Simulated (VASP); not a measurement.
VASP runs on Br (atoms displaced from the space group 64 structure) share one base input (PBE GGA, plane waves, VASP's PBE PAW potentials (set 64)) and change the settings named in each case.

POSCAR:
```
Br
1
    2.2400000000    -3.3350000000     0.0000000000
    2.2400000000     3.3350000000     0.0000000000
    0.0000000000     0.0000000000     8.7200000000
Br
4
Direct
  0.8642020000   0.8628450000   0.8909170000
  0.6400890000   0.6376310000   0.3847970000
  0.3631750000   0.3622570000   0.6116450000
  0.1325340000   0.1372670000   0.1126410000
```

**INCAR**
```
ISIF = 2
GGA = PE
LMAXMIX = 4
ALGO = Normal   # blocked Davidson
LREAL = .FALSE.   # projection in real space or not
EDIFF = 1E-6   # SCF stop (eV)
LWAVE = .FALSE.
SYSTEM = Br
PREC = Accurate
ISMEAR = 0   # Gaussian
LASPH = .TRUE.
NELM = 100   # most electronic steps
SIGMA = 0.02   # width (eV)
ENCUT = 300   # plane-wave cut-off (eV)
LCHARG = .FALSE.
```

**KPOINTS**
```
Automatic
0
G
  5 5 3
```

POTCAR, in this order: Br (PBE.64 set). Program: vasp_std.

```csv
change,E(σ→0) (eV/atom),pressure (GPa),largest force (eV/Å),−TS (eV)
base run,-1.5968,1.81,1.027,0.0000
"EDIFF = 1E-09, ENCUT = 420, KPOINTS 7×7×5 Γ-centred mesh",-1.5965,1.78,1.025,0.0000
"ENCUT = 180, ISMEAR = 1, SIGMA = 0.2, KPOINTS 6×6×6 Γ-centred mesh",-1.5902,-2.27,1.034,0.0209
"ENCUT = 180, KPOINTS 3×3×3 Γ-centred mesh",-1.5891,-2.26,1.012,0.0000
"ENCUT = 240, ISMEAR = -1, SIGMA = 0.272, KPOINTS 2×2×2 Γ-centred mesh shifted by (0.5, 0.5, 0.5)",-1.6454,0.80,1.213,-0.1613
"ENCUT = 240, KPOINTS 6×6×6 Γ-centred mesh shifted by (0.5, 0.5, 0.5)",-1.5945,___,___,0.0000
"ENCUT = 150, KPOINTS 4×4×4 Γ-centred mesh shifted by (0.5, 0.5, 0.5)",-1.6133,-8.28,1.063,0.0000
"AEXX = 0.25, HFSCREEN = 0.2, ISYM = 3, LHFCALC = .TRUE., PRECFOCK = Fast, KPOINTS 3×3×3 Γ-centred mesh",-2.2652,0.63,0.434,0.0000
```

Q: What belongs in the gaps?

A: 
- ENCUT = 240, KPOINTS 6×6×6 Γ-centred mesh shifted by (0.5, 0.5, 0.5), pressure (GPa): 1.42
- ENCUT = 240, KPOINTS 6×6×6 Γ-centred mesh shifted by (0.5, 0.5, 0.5), largest force (eV/Å): 1.036

Energies of different potentials or functionals have different zeros.

Left out are runs that ran out of time, are held back, or changed the cell or the kind of run, fixed moments of cells without a moment, rows past the twelfth, gaps on odd meshes, pressures of charged cells and columns that move by less than the noise.

The structure is a typed Br crystal. The cell was not relaxed at this level, its atoms were moved at random.
